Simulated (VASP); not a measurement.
Calculation: r2SCAN meta-GGA, VASP's PBE PAW potentials (set 64) (plane waves; VASP 6.6.1).

VASP input:

KPOINTS:
```
kpoints
0
gamma
 9 9 9
0 0 0
```

POSCAR:
```
GeTe
1
    2.0929732390     1.2083783929     3.6573279484
   -2.0929732390     1.2083783929     3.6573279484
    0.0000000000    -2.4167578177     3.6573279575
Ge Te
1 1
Direct
  0.7676684189   0.7676684189   0.7676684189
  0.2323315811   0.2323315811   0.2323315811
```

**INCAR**
```
ISMEAR = -5   # tetrahedra, Bloechl
NELM = 100
ALGO = Normal   # blocked Davidson
LMAXMIX = 4   # l cut-off of mixed one-centre charges
LMIXTAU = .True.
LWAVE = .False.
NEDOS = 601   # DOS grid
LORBIT = 11   # lm-projected
LASPH = .True.   # aspherical one-centre terms
LCHARG = .False.
PREC = Accurate
SYSTEM = GeTe
EDIFF = 1E-7   # SCF stop (eV)
ISIF = 2   # forces and stress, cell fixed
LREAL = .False.
METAGGA = R2SCAN
ENCUT = 400
```

**KPOINTS_OPT**
```
k-points along high-symmetry lines
8
Line-mode
Reciprocal
  0.000000   0.000000   0.000000 ! GAMMA
 -0.500000  -0.500000  -0.500000 ! T

 -0.500000  -0.500000  -0.500000 ! T
 -0.500000  -0.242531  -0.757469 ! H_2

 -0.242531   0.242531  -0.500000 ! H_0
  0.000000   0.000000  -0.500000 ! L

  0.000000   0.000000  -0.500000 ! L
  0.000000   0.000000   0.000000 ! GAMMA

  0.000000   0.000000   0.000000 ! GAMMA
  0.000000   0.371265  -0.371265 ! S_0

 -0.371265   0.000000  -0.628735 ! S_2
 -0.500000   0.000000  -0.500000 ! F

 -0.500000   0.000000  -0.500000 ! F
  0.000000   0.000000   0.000000 ! GAMMA
```

POTCAR, in this order: Ge_d Te (PBE.64 set). Program: vasp_std.

### Question
What will the output report for the number of irreducible k-points (NKPTS), number of bands (NBANDS), largest plane-wave count, number of space-group operations, FFT grid (NGX, NGY, NGZ)?

### Answer

```yaml
number of irreducible k-points (NKPTS): 85
number of bands (NBANDS): 14
largest_plane_wave_count: 1026
number_of_space_group_operations: 6
FFT grid (NGX, NGY, NGZ): 30 × 30 × 30
```

The structure is alpha-GeTe (R3m), the known rhombohedral, ferroelectric phase of GeTe. It was relaxed first.
